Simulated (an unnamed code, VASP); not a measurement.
# CuN3 in two plane-wave programs, part 3 of 3

One calculation is typed for both programs; each brings its own data sets. How far apart do they land? The cell is generated by rule, not measured, and may not be a known phase. The cell is taken from a series of runs on this material, whose earlier steps may have relaxed, scaled, displaced or heated it; both programs get it as it stands.

VASP 6.6.1 and the unnamed code.

So far: Starting point; the unnamed code: zone-centre phonons, LDA; VASP: zone-centre phonons, LDA.

## (3) VASP: zone-centre phonons, LDA (continued)

Level of this step: LDA, no spin polarisation; plane waves and PAW (N, Cu); invented cell (VASP).

Numbers of over 12 decimals in the logs are rounded to 6 here.

From OUTCAR (step 3):

```text
ion  position               nearest neighbor table
   1  0.093  0.593  0.500-   3 1.09
   2  0.500  0.500  0.000-   4 1.73   4 1.73
   3  0.407  0.907  0.500-   1 1.09
   4  0.000  0.000  0.000-   2 1.73   2 1.73

  LATTYP: Found a body centered tetragonal cell.
 ALAT       =     6.3939559322
 C/A-ratio  =     0.5404158610

 Subroutine GETGRP returns: Found  8 space group operations
 (whereof  8 operations were pure point group operations)

The static configuration has the point symmetry D_2d.

 Found    244 irreducible k-points:

   k-points           NKPTS =    244   k-points in BZ     NKDIM =    244   number of bands    NBANDS=     19

   dimension x,y,z NGX =    40 NGY =   40 NGZ =   40
   dimension x,y,z NGXF=    80 NGYF=   80 NGZF=   80

   ENCUT  =  600.0 eV  44.10 Ry    6.64 a.u.   9.67  9.67  9.67*2*pi/ulx,y,z

   NELECT =      26.0000    total number of electrons

 k-points in reciprocal lattice and weights: Automatic mesh
   0.00000000  0.00000000  0.00000000       0.000
   0.07142857  0.00000000 -0.00000000       0.003
   0.14285714 -0.00000000  0.00000000       0.003
   0.21428571  0.00000000  0.00000000       0.003
   0.28571429  0.00000000 -0.00000000       0.003
   0.35714286 -0.00000000  0.00000000       0.003
   0.42857143  0.00000000  0.00000000       0.003
   0.50000000  0.00000000 -0.00000000       0.001
   0.07142857  0.07142857 -0.00000000       0.003
[...]
-0.42857143 -0.42857143  0.42857143       0.001
   0.50000000  0.50000000  0.50000000       0.000

 average (electrostatic) potential at core
       1 -70.3963       2 -68.7557       3 -70.3963       4 -72.9778

  Total       -0.0595149     -0.0595149      2.2178306      0.0000000      0.0000000      0.0000000
  in kB       -1.3499864     -1.3499864     50.3074075      0.0000000      0.0000000      0.0000000
  external PRESSURE =      15.8691449 kB  Pullay stress =       0.0000000 kB

  energy-cutoff  :      600.00
  volume of cell :       70.63
      direct lattice vectors                 reciprocal lattice vectors
    -3.196977966  3.196977966  1.727697600     0.000000000  0.156397700  0.289402497
     3.196977966 -3.196977966  1.727697600     0.156397700  0.000000000  0.289402497
     3.196977966  3.196977966 -1.727697600     0.156397700  0.156397700  0.000000000

 POSITION                                       TOTAL-FORCE (eV/Angst)
 -----------------------------------------------------------------------------------
      3.19698      0.00000      0.32000         0.000000      0.000000     -1.635818
      0.00000      0.00000      1.72770         0.000000      0.000000      0.000000
      3.19698     -0.00000      1.40770        -0.000000     -0.000000      1.635818
      0.00000      0.00000      0.00000         0.000000      0.000000      0.000000
 -----------------------------------------------------------------------------------
    total drift:                                0.000000     -0.000000      0.000000

 Eigenvectors and eigenvalues of the dynamical matrix
 ----------------------------------------------------

   1 f  =   77.992815 THz   490.043309 2PiTHz 2601.560277 cm-1   322.552220 meV
             X         Y         Z           dx          dy          dz
      3.196978  0.000000  0.320001     0.000000   -0.000000    0.707107
      0.000000  0.000000  1.727698     0.000000   -0.000000    0.000000
      3.196978 -0.000000  1.407696     0.000000    0.000000   -0.707107
      0.000000  0.000000  0.000000    -0.000000   -0.000000    0.000000

   2 f  =   29.082177 THz   182.728705 2PiTHz  970.076994 cm-1   120.274164 meV
             X         Y         Z           dx          dy          dz
      3.196978  0.000000  0.320001     0.000000   -0.000000    0.000137
      0.000000  0.000000  1.727698    -0.000000   -0.000000    0.905248
      3.196978 -0.000000  1.407696    -0.000000    0.000000    0.000137
      0.000000  0.000000  0.000000     0.000000    0.000000   -0.424884

   3 f  =   13.137875 THz    82.547705 2PiTHz  438.232348 cm-1    54.333862 meV
             X         Y         Z           dx          dy          dz
      3.196978  0.000000  0.320001     0.024854    0.000401   -0.000000
      0.000000  0.000000  1.727698    -0.852246   -0.319514   -0.000000
      3.196978 -0.000000  1.407696     0.001069    0.009318    0.000000
      0.000000  0.000000  0.000000     0.387071    0.145116   -0.000000

   4 f  =   13.137875 THz    82.547705 2PiTHz  438.232348 cm-1    54.333862 meV
             X         Y         Z           dx          dy          dz
      3.196978  0.000000  0.320001     0.009318   -0.001069    0.000000
      0.000000  0.000000  1.727698    -0.319514    0.852246    0.000000
      3.196978 -0.000000  1.407696     0.000401   -0.024854   -0.000000
      0.000000  0.000000  0.000000     0.145116   -0.387071    0.000000

   5 f  =    2.465994 THz    15.494294 2PiTHz   82.256691 cm-1    10.198525 meV
             X         Y         Z           dx          dy          dz
      3.196978  0.000000  0.320001     0.160822    0.598824    0.000000
      0.000000  0.000000  1.727698    -0.051339   -0.185137   -0.000000
      3.196978 -0.000000  1.407696     0.166056    0.579951    0.000000
      0.000000  0.000000  0.000000    -0.123823   -0.446525   -0.000000

   6 f  =    2.465994 THz    15.494294 2PiTHz   82.256691 cm-1    10.198525 meV
             X         Y         Z           dx          dy          dz
      3.196978  0.000000  0.320001     0.579951   -0.166056    0.000000
      0.000000  0.000000  1.727698    -0.185137    0.051339    0.000000
      3.196978 -0.000000  1.407696     0.598824   -0.160822    0.000000
      0.000000  0.000000  0.000000    -0.446525    0.123823    0.000000

   7 f  =    0.555810 THz     3.492258 2PiTHz   18.539831 cm-1     2.298645 meV
             X         Y         Z           dx          dy          dz
      3.196978  0.000000  0.320001    -0.000000   -0.000000    0.698181
      0.000000  0.000000  1.727698    -0.000000   -0.000000   -0.067469
      3.196978 -0.000000  1.407696    -0.000000   -0.000000    0.698181
      0.000000  0.000000  0.000000    -0.000000   -0.000000   -0.143296

   8 f/i=    0.040425 THz     0.254000 2PiTHz    1.348442 cm-1     0.167185 meV
             X         Y         Z           dx          dy          dz
      3.196978  0.000000  0.320001    -0.327729   -0.135401   -0.000000
      0.000000  0.000000  1.727698    -0.338894   -0.140152   -0.000000
      3.196978 -0.000000  1.407696    -0.327406   -0.135535   -0.000000
      0.000000  0.000000  0.000000    -0.724223   -0.299507   -0.000000

   9 f/i=    0.040425 THz     0.254000 2PiTHz    1.348442 cm-1     0.167185 meV
             X         Y         Z           dx          dy          dz
      3.196978  0.000000  0.320001    -0.135535    0.327406    0.000000
      0.000000  0.000000  1.727698    -0.140152    0.338894    0.000000
      3.196978 -0.000000  1.407696    -0.135401    0.327729    0.000000
      0.000000  0.000000  0.000000    -0.299507    0.724223    0.000000

  10 f/i=    0.223345 THz     1.403321 2PiTHz    7.450002 cm-1     0.923682 meV
             X         Y         Z           dx          dy          dz
      3.196978  0.000000  0.320001    -0.000000    0.000000   -0.111995
      0.000000  0.000000  1.727698    -0.000000    0.000000   -0.419493
      3.196978 -0.000000  1.407696    -0.000000    0.000000   -0.111995
      0.000000  0.000000  0.000000    -0.000000    0.000000   -0.893834

  11 f/i=   14.594291 THz    91.698637 2PiTHz  486.813159 cm-1    60.357112 meV
             X         Y         Z           dx          dy          dz
      3.196978  0.000000  0.320001    -0.424968    0.561991   -0.000000
      0.000000  0.000000  1.727698    -0.008083   -0.010938   -0.000000
      3.196978 -0.000000  1.407696     0.415298   -0.575077   -0.000000
      0.000000  0.000000  0.000000     0.008344    0.011291   -0.000000

  12 f/i=   14.594291 THz    91.698637 2PiTHz  486.813159 cm-1    60.357112 meV
             X         Y         Z           dx          dy          dz
      3.196978  0.000000  0.320001    -0.575077   -0.415298   -0.000000
      0.000000  0.000000  1.727698    -0.010938    0.008083    0.000000
      3.196978 -0.000000  1.407696     0.561991    0.424968    0.000000
      0.000000  0.000000  0.000000     0.011291   -0.008344    0.000000

 ELASTIC MODULI CONTR FROM IONIC RELAXATION (kBar)
 Direction    XX          YY          ZZ          XY          YZ          ZX
 --------------------------------------------------------------------------------
 XX        -134.2084    134.0028    -19.9650      0.0000      0.0000     -0.0000
 YY         134.0028   -134.2084    -19.9650      0.0000     -0.0000     -0.0000
 ZZ         -19.9650    -19.9650  -3877.4117      0.0000      0.0000     -0.0000
 XY           0.0000      0.0000      0.0000      0.0000      0.0000      0.0000
 YZ           0.0000     -0.0000      0.0000      0.0000     -5.7113      0.0000
 ZX          -0.0000     -0.0000     -0.0000      0.0000      0.0000     -6.0352
 --------------------------------------------------------------------------------
```

Energies printed during the response cycles are not total energies of the cell.

## (4) Side by side

Known differences besides the potentials themselves: the two LDA forms differ slightly; the data sets hold 34 valence electrons in the unnamed code (on its default PAW (the set named soft_2) files) and 26 in VASP; the cutoff is 420 eV in the unnamed code and 600 eV in VASP; VASP's log shows a relativistic correction to its local exchange, the unnamed code's none. Total energies have different zeros and are not compared.

Compared:

```tsv
quantity	unnamed code	VASP	difference
optical mode 1 to 2 (imaginary, printed as negative) (cm⁻¹)	-420.6	-486.8	+66.2
optical mode 3 (cm⁻¹)	22.6	18.5	+4.1
optical mode 4 to 5 (cm⁻¹)	84.3	82.3	+2.48 %
optical mode 6 to 7 (cm⁻¹)	445.4	438.2	+1.64 %
optical mode 8 (cm⁻¹)	959.7	970.1	-1.07 %
optical mode 9 (cm⁻¹)	2451.8	2601.6	-5.75 %
```

Modes are paired by rising frequency, not by their patterns, so a pair may set unlike modes beside each other; they are those without the splitting of longitudinal modes.

## (5) Outcome

| Item | Value |
| --- | --- |
| r.m.s. difference of the optical zone-centre modes, each program's sorted by frequency (zone-centre phonons, LDA) | 59 cm⁻¹ |
| difference in optical mode 9 (zone-centre phonons, LDA) | -5.8 % |

**Reading.** The r.m.s. difference of the optical zone-centre modes, each program's sorted by frequency is 59 cm⁻¹ (zone-centre phonons, LDA). The data sets hold unlike numbers of valence electrons (34 in the unnamed code and 26 in VASP), so part of the differences may come from the potentials. Among the rows given in per cent, the largest difference of the zone-centre phonons, LDA pair is in optical mode 9, -5.8 %. What causes the difference of the zone-centre phonons, LDA pair stays open here. How closely two codes agree says nothing of how well the functional describes the real material.

What the underlying runs cost (DFPT phonons, LDA, CuN3, 4 atoms, k-mesh 14×14×14), on shared hosts:

| program | cutoff | hardware | wall time |
| --- | --- | --- | --- |
| VASP | 600 eV | 2 MPI ranks of Intel Xeon 6975P-C (Granite Rapids) | not given |
| unnamed code | 420 eV | 8 threads of Intel Xeon Platinum 8259CL at 2.50GHz (Skylake/Cascade Lake) | 94 s |

[Lines on the potential files, build, host, timing and source positions are cut from VASP's logs without a mark.]

[Logs are printed without paths, hosts, clocks, repeated set-up lines and the standing remarks that a program may print on its own settings, such as how far it seeks lower states.]

[Hosts, paths, dates, database ids (printed as entryN), source tags and the programs' standing remarks are cut or masked in the printed files.]

[VASP runs that did not converge can be left out without a line of their own.]
